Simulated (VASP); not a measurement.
Level of theory: LDA (Ceperley-Alder, Perdew-Zunger), VASP's LDA PAW potentials (set 64) (plane waves; VASP).

VASP input:

**POSCAR**
```
Mg3Sb2
1
    2.2513947896    -3.8995303163     0.0000000000
    2.2513947896     3.8995303163     0.0000000000
    0.0000000000     0.0000000000     7.1036888799
Mg Sb
3 2
Direct
  1.0000000000   1.0000000000   0.0000000000
  0.3333330000   0.6666670000   0.6326640209
  0.6666670000   0.3333330000   0.3673359791
  0.3333330000   0.6666670000   0.2241332862
  0.6666670000   0.3333330000   0.7758667138
```

**INCAR**
```
SYSTEM = Mg3Sb2
PREC = Accurate
ENCUT = 400
EDIFF = 1E-8
NELM = 100
ALGO = Normal
LREAL = .FALSE.
LASPH = .TRUE.
ISMEAR = 0
SIGMA = 0.05
LMAXMIX = 4
LWAVE = .FALSE.
LCHARG = .FALSE.
IBRION = 1
ISIF = 2
NSW = 30
EDIFFG = -0.001
```

**KPOINTS**
```
Automatic mesh
0
Gamma
5 5 3
0 0 0
```

POTCAR, in this order: Mg Sb (LDA.64 set). Program: vasp_std.

Task: Estimate the energy per atom (σ→0).

Result: 
| Property | Value |
|---|---|
| energy per atom (σ→0) | -328.7 kJ/mol-atom |

**OSZICAR**
```
...
DAV:   3    -0.170357970438E+02    0.38362E-08   -0.20928E-08   316   0.107E-03
   2 F= -.17035797E+02 E0= -.17035286E+02  d E =-.986377E-06
       N       E                     dE             d eps       ncg     rms          rms(c)
DAV:   1    -0.170357979361E+02   -0.88852E-06   -0.79635E-05   304   0.599E-02    0.165E-03
DAV:   2    -0.170357981705E+02   -0.23442E-06   -0.39471E-06   332   0.124E-02    0.586E-04
DAV:   3    -0.170357981526E+02    0.17966E-07   -0.11119E-07   356   0.242E-03    0.287E-04
DAV:   4    -0.170357981543E+02   -0.16836E-08   -0.16806E-08   252   0.829E-04
   3 F= -.17035798E+02 E0= -.17035288E+02  d E =-.111049E-05
```

The compound is Mg3Sb2 in the a-la2o3 structure. This run relaxes the ions in a fixed cell. Symmetry was kept, so distortions that lower it aren't found. The start is the result of an earlier pass.
